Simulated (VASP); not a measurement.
Level of theory: rev-vdW-DF2, VASP's PBE PAW potentials (set 64) (plane waves; VASP 6.6.1).

The input files of a VASP run:

**INCAR**
```
SYSTEM = HgSe
PREC = Accurate
ENCUT = 520
EDIFF = 1E-7
NELM = 100
ALGO = Normal
LREAL = .FALSE.
LASPH = .TRUE.
ISMEAR = 1
SIGMA = 0.1
GGA = MK
PARAM1 = 0.1234568
PARAM2 = 0.7114
ZAB_VDW = -1.8867
LUSE_VDW = .TRUE.
AGGAC = 0.0
LMAXMIX = 6
LWAVE = .FALSE.
LCHARG = .FALSE.
ISIF = 2
```

KPOINTS:
```
Automatic mesh
0
Gamma
10 10 10
0 0 0
```

File POSCAR:
```
HgSe
1
    0.0000000000     3.1402470000     3.1402470000
    3.1402470000     0.0000000000     3.1402470000
    3.1402470000     3.1402470000     0.0000000000
Hg Se
1 1
Direct
  0.0000000000   0.0000000000   0.0000000000
  0.2500000000   0.2500000000   0.2500000000
```

POTCAR, in this order: Hg Se (PBE.64 set). Program: vasp_std.

Unless said otherwise, spin-orbit coupling is left out, though it shifts the bands of the heavy elements here.

Problem. Estimate the energy per atom (σ→0), pressure, band gap (on the k-mesh).

Solution. 
```json
{
 "energy per atom (σ→0)": "-106 meV/atom",
 "band gap (on the k-mesh)": "none (metal, semimetal or under 0.01 eV)",
 "pressure": "-1.28 GPa"
}
```

**OSZICAR**
```
...
DAV:   7    -0.214172816390E+00    0.76021E-02   -0.11281E-01  1302   0.276E+00    0.250E+00
DAV:   8    -0.212917858862E+00    0.12550E-02   -0.12616E-02  1282   0.160E+00    0.179E-01
DAV:   9    -0.212712702976E+00    0.20516E-03   -0.19661E-03  1437   0.674E-01    0.612E-02
DAV:  10    -0.212704073751E+00    0.86292E-05   -0.17947E-04  1282   0.191E-01    0.308E-02
DAV:  11    -0.212712319568E+00   -0.82458E-05   -0.31676E-05  1357   0.651E-02    0.809E-03
DAV:  12    -0.212711318133E+00    0.10014E-05   -0.57635E-06  1367   0.317E-02    0.357E-03
DAV:  13    -0.212711289885E+00    0.28247E-07   -0.48176E-07  1297   0.545E-03
   1 F= -.21271129E+00 E0= -.21277377E+00  d E =0.187449E-03
```

The compound is HgSe in the zinc blende structure. This cell is one point of a volume scan, at 1.03 of the reference volume.
